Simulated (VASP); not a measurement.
VASP runs on TiPt₃ (space group Pm-3m) share one base input (PBE GGA, plane waves, VASP's PBE PAW potentials (set 64)) and change the settings named in each case.

KPOINTS:
```
Automatic mesh
0
Gamma
11 11 11
0 0 0
```

POSCAR:
```
TiPt3
4.0006660
  1.0000000000   0.0000000000   0.0000000000
  0.0000000000   1.0000000000   0.0000000000
  0.0000000000   0.0000000000   1.0000000000
Ti Pt
1 3
direct
  0.0000000000   0.0000000000   0.0000000000
  0.5000000000   0.5000000000   0.0000000000
  0.0000000000   0.5000000000   0.5000000000
  0.5000000000   0.0000000000   0.5000000000
```

INCAR:
```
SYSTEM = TiPt3
PREC = Accurate
ENCUT = 300
EDIFF = 1E-6
NELM = 100
ALGO = Normal
LREAL = .FALSE.
LASPH = .TRUE.
ISMEAR = 0
SIGMA = 0.136
GGA = PE
LMAXMIX = 6
LWAVE = .FALSE.
LCHARG = .FALSE.
ISIF = 2
```

POTCAR, in this order: Ti_sv Pt (PBE.64 set). Program: vasp_std.

```
change                                                                                                                                      E(σ→0) (eV/atom)  pressure (GPa)  −TS (eV)
------------------------------------------------------------------------------------------------------------------------------------------  ----------------  --------------  --------
base run                                                                                                                                             -7.3721           -9.25   -0.0103
GGA = PS                                                                                                                                             -8.1261          -17.53   -0.0102
GGA_COMPAT = .FALSE., LNONCOLLINEAR = .TRUE., LSORBIT = .TRUE., MAGMOM = 0.0 0.0 0.0 0.0 0.0 0.0 0.0 0.0 0.0 0.0 0.0 0.0, program vasp_ncl           -7.6405           -9.19   -0.0098
KPOINTS 4×4×4 Γ-centred mesh                                                                                                                         -7.3720           -9.47   -0.0190
```
 Energies of different potentials or functionals have different zeros.

The structure comes from a computed database's TiPt3 entry; how it stands against other phases isn't given here. The cell was not relaxed at this level, its lattice was scaled by up to 2.5 %.
